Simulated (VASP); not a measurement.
# Ba3N2 (P-62m) in VASP: relaxation of cell and atoms with PBE

Aim: the relaxation of cell and atoms of Ba3N2 with PBE.

Program: VASP 6.6.1. These are calculated values, not measurements. Logs are shortened: lines on timing, memory, paths and dates and some standing lists are left out, and cuts for length are marked.

## (1) The cell of the first run

It takes space group P-62m (No. 189, hexagonal). Conventional cell: a = 6.651 Å, b = 6.651 Å, c = 3.763 Å, α = 90.00°, β = 90.00°, γ = 120.00°. Around Ba (site symmetry m2m) lie 4 N at 2.91 Å. N (site symmetry -6) is surrounded by 6 Ba at 2.91 Å.

The cell was built by a generator and needn't be a form met in nature.

## (2) Relaxation of cell and atoms, PBE, collinear spin, typed start (ordered vacancies on the anion sites of tungsten carbide (P-62m, No. 189))

INCAR reads:

```
PREC = Accurate ; ENCUT = 600
EDIFF = 1E-7 ; ISMEAR = 0
SIGMA = 0.1 ; LREAL = F
LASPH = T ; NELM = 150
ALGO = Normal ; ISIF = 3
LWAVE = F ; LCHARG = F
ISPIN = 2 ; MAGMOM = 0 0 0 1 1
LORBIT = 11 ; GGA = PE
IBRION = 2 ; NSW = 90
EDIFFG = -0.04
```

KPOINTS reads:

```
Automatic mesh
0
Gamma
  3 3 4
```

POSCAR reads:

```
Ba3N2
1.0
    6.6513496700      0.0000000000      0.0000000000
   -3.3256748300      5.7602377800      0.0000000000
    0.0000000000      0.0000000000      3.7633553500
Ba N
3 2
Direct
    0.6666666700      0.0000000000      0.0000000000
    0.3333333300      0.3333333300      0.0000000000
    0.0000000000      0.6666666700      0.0000000000
    0.6666666700      0.3333333300      0.5000000000
    0.3333333300      0.6666666700      0.5000000000
```

Potentials or basis: VASP PAW PBE potentials, release 64 (Ba_sv, N).

Command:

```console
> cat potpaw_PBE.64/Ba_sv/POTCAR potpaw_PBE.64/N/POTCAR > POTCAR
> mpirun -np 1 vasp_std > vasp.out
```

OUTCAR:

```text
PREC = Accurate
   ENCUT = 600
   EDIFF = 1E-7
   ISMEAR = 0
   LREAL = F
   LASPH = T
   NELM = 150
   ISIF = 3
   ISPIN = 2
   LORBIT = 11
   GGA = PE
   IBRION = 2
   NSW = 90
   EDIFFG = -0.04

 ion  position               nearest neighbor table
   1  0.667  0.000  0.000-   4 2.91   4 2.91   5 2.91   5 2.91   3 3.84   2 3.84   3 3.84   2 3.84
                             2 3.84   3 3.84
   2  0.333  0.333  0.000-   5 2.91   5 2.91   4 2.91   4 2.91   3 3.84   1 3.84   1 3.84   1 3.84
                             3 3.84   3 3.84
   3  0.000  0.667  0.000-   5 2.91   5 2.91   4 2.91   4 2.91   2 3.84   1 3.84   1 3.84   2 3.84
                             1 3.84   2 3.84
   4  0.667  0.333  0.500-   1 2.91   1 2.91   3 2.91   3 2.91   2 2.91   2 2.91
   5  0.333  0.667  0.500-   3 2.91   3 2.91   1 2.91   1 2.91   2 2.91   2 2.91

  LATTYP: Found a hexagonal cell.
 ALAT       =     6.6513496700
 C/A-ratio  =     0.5658032635

  Lattice vectors:

 A1 = (   6.6513496700,   0.0000000000,   0.0000000000)
 A2 = (  -3.3256748300,   5.7602377800,   0.0000000000)
 A3 = (   0.0000000000,   0.0000000000,   3.7633553500)

Analysis of symmetry for initial positions (statically):
=====================================================================
 Subroutine PRICEL returns:
 Original cell was already a primitive cell.

 Routine SETGRP: Setting up the symmetry group for a
 hexagonal supercell.

 Subroutine GETGRP returns: Found 12 space group operations
 (whereof 12 operations were pure point group operations)
 out of a pool of 24 trial point group operations.

The static configuration has the point symmetry D_3h.

Analysis of symmetry for dynamics (positions and initial velocities):
=====================================================================
 Subroutine PRICEL returns:
 Original cell was already a primitive cell.

 Routine SETGRP: Setting up the symmetry group for a
 hexagonal supercell.

 Subroutine GETGRP returns: Found 12 space group operations
 (whereof 12 operations were pure point group operations)
 out of a pool of 24 trial point group operations.

The dynamic configuration has the point symmetry D_3h.

Analysis of structural, dynamic, and magnetic symmetry:
=====================================================================
 Subroutine PRICEL returns:
 Original cell was already a primitive cell.

 Routine SETGRP: Setting up the symmetry group for a
 hexagonal supercell.

 Subroutine GETGRP returns: Found 12 space group operations
 (whereof 12 operations were pure point group operations)
 out of a pool of 24 trial point group operations.

The overall configuration has the point symmetry D_3h.

 Subroutine INISYM returns: Found 12 space group operations
 (whereof 12 operations are pure point group operations),
 and found     1 'primitive' translations
[... 128 lines left out ...]

 Free energy of the ion-electron system (eV)
  ---------------------------------------------------
  ext. energy  EPLUGINS =         0.00000000
  ---------------------------------------------------
  free energy    TOTEN  =       -22.25190073 eV

  energy without entropy =      -22.23649270  energy(sigma->0) =      -22.24419672

------------------------ aborting loop because EDIFF is reached ----------------------------------------

  FORCE on cell =-STRESS in cart. coord.  units (eV):
  Direction    XX          YY          ZZ          XY          YZ          ZX
  --------------------------------------------------------------------------------------
  -------------------------------------------------------------------------------------
  Total       -1.1605531     -1.1605531     -6.7207726     -0.0000000      0.0000000      0.0000000
  in kB      -12.8958559    -12.8958559    -74.6800098     -0.0000000      0.0000000      0.0000000
  external PRESSURE =     -33.4905738 kB  Pullay stress =       0.0000000 kB
[... 102 lines left out ...]
  FREE ENERGIE OF THE ION-ELECTRON SYSTEM (eV)
  ---------------------------------------------------
  free  energy   TOTEN  =       -22.6546203279 eV

  energy  without entropy=      -22.6271585957  energy(sigma->0) =      -22.64088946

 E-fermi :   2.4498     XC(G=0):  -8.8112

 val. band max:        2.4481937657   @ k =   0.3333   0.0000   0.0000
 cond. band min:       2.4503825772   @ k =   0.3333   0.0000   0.0000
 fundamental gap:      0.0021888115
 Fermi energy:         2.4498310137

 spin component 1

 k-point     1 :       0.0000    0.0000    0.0000
  band No.  band energies     occupation
      1     -25.0386      1.00000
      2     -24.8519      1.00000
      3     -24.8519      1.00000
      4     -11.7033      1.00000
      5     -10.8425      1.00000
      6     -10.6757      1.00000
[... 496 lines left out ...]
     24       5.1693      0.00000
     25       5.1693      0.00000

[... ionic steps 4 to 7 ...]

--------------------------------------- Ionic step        8  -------------------------------------------

 number of electron      39.9999999 magnetization       0.0015248

 number of electron      39.9999999 magnetization      -0.0002542
[... 75 lines left out ...]
--------------------------------------- Ionic step       10  -------------------------------------------

 number of electron      39.9999999 magnetization      -0.0004314

 Free energy of the ion-electron system (eV)
  ---------------------------------------------------
  ext. energy  EPLUGINS =         0.00000000
  ---------------------------------------------------
  free energy    TOTEN  =       -23.05661357 eV

  energy without entropy =      -23.03292700  energy(sigma->0) =      -23.04477028

 E-fermi :   2.0352     XC(G=0):  -8.4110

 val. band max:        2.0093495391   @ k =   0.3333   0.0000   0.0000
 cond. band min:       2.0498018127   @ k =   0.3333   0.0000   0.0000
 fundamental gap:      0.0404522736
 Fermi energy:         2.0352339061

 spin component 1

 k-point     1 :       0.0000    0.0000    0.0000
  band No.  band energies     occupation
      1     -25.3994      1.00000
      2     -25.2148      1.00000
      3     -25.2148      1.00000
      4     -12.1775      1.00000
      5     -11.0824      1.00000
      6     -11.0824      1.00000
[... 528 lines left out ...]
  FREE ENERGIE OF THE ION-ELECTRON SYSTEM (eV)
  ---------------------------------------------------
  free  energy   TOTEN  =       -23.0566135655 eV

  energy  without entropy=      -23.0329269950  energy(sigma->0) =      -23.04477028

 reached required accuracy - stopping structural energy minimisation

 total charge

# of ion       s       p       d       tot
------------------------------------------
    1        2.029   5.574   0.410   8.012
    2        2.029   5.574   0.410   8.012
    3        2.029   5.574   0.410   8.012
    4        1.271   2.241   0.000   3.512
    5        1.271   2.241   0.000   3.512
--------------------------------------------------
tot          8.628  21.204   1.229  31.061

 magnetization (x)

# of ion       s       p       d       tot
------------------------------------------
    1       -0.000  -0.000  -0.000  -0.000
    2       -0.000  -0.000  -0.000  -0.000
    3       -0.000  -0.000  -0.000  -0.000
    4       -0.000  -0.000   0.000  -0.000
    5       -0.000  -0.000   0.000  -0.000
--------------------------------------------------
tot         -0.000  -0.000  -0.000  -0.000
```

Wall time 12 min (1 thread of Intel Xeon 6975P-C (Granite Rapids), shared host); peak memory 0.4 GiB.

Results:

| Item | Value |
| --- | --- |
| Free energy | -23.0566 eV |
| Relaxed volume | 31.19 Å³/atom |
| Relaxed cell | a = 7.053 Å, b = 7.053 Å, c = 3.621 Å, α = 90.00°, β = 90.00°, γ = 120.00° |
| Space group after relaxing (to 0.05 Å) | P-62m (No. 189) |
| Energy gained by relaxing | 160.9 meV/atom |
| Ionic steps | 10 |
| Pressure after relaxing | 0.1 GPa |
| Largest force after relaxing | 0.019 eV/Å |
| Band gap on the k mesh | none (metal or under the smearing width) |
| Net moment | 0.00 μB per cell |
| Valence electrons inside the program's atomic spheres | Ba 8.01; N 3.51 |

Forces on the atoms (eV/Å):
```
Ba  -0.019  0.000  0.000
Ba   0.010  0.017  0.000
Ba   0.010 -0.017  0.000
N    0.000  0.000  0.000
N    0.000  0.000  0.000
```

Stress tensor (GPa, compression positive):
```
 0.20  0.00  0.00
 0.00  0.20  0.00
 0.00  0.00 -0.13
```

The path:
```
step  energy change (eV)  largest force (eV/Å)  pressure (GPa)  volume (Å³)
   1              0.0000                1.3077           -3.35       144.19
   2             -0.4011                0.6490            1.06       131.83
   3             -0.4027                0.5933            1.48       130.97
   4             -0.4914                0.5249            1.18       134.15
   5             -0.6823                0.3565            0.17       143.98
   6             -0.7599                0.2073           -1.68       164.97
   7             -0.7746                0.2285           -1.10       158.27
   8             -0.7803                0.1249            1.49       152.05
   9             -0.8017                0.0402            0.20       154.94
  10             -0.8047                0.0193            0.09       155.95
```

Final structure:
```
CELL_PARAMETERS angstrom
7.05251 0.00000 0.00000
-3.52626 6.10766 0.00000
0.00000 0.00000 3.62050
ATOMIC_POSITIONS crystal
Ba 0.60188 0.00000 0.00000
Ba 0.39812 0.39812 0.00000
Ba 0.00000 0.60188 0.00000
N 0.66667 0.33333 0.50000
N 0.33333 0.66667 0.50000
```

Caveat: the k mesh is coarse (spacing up to 0.42 Å⁻¹), so the values aren't converged. Spin-orbit coupling is left out, which matters for the levels of Ba.
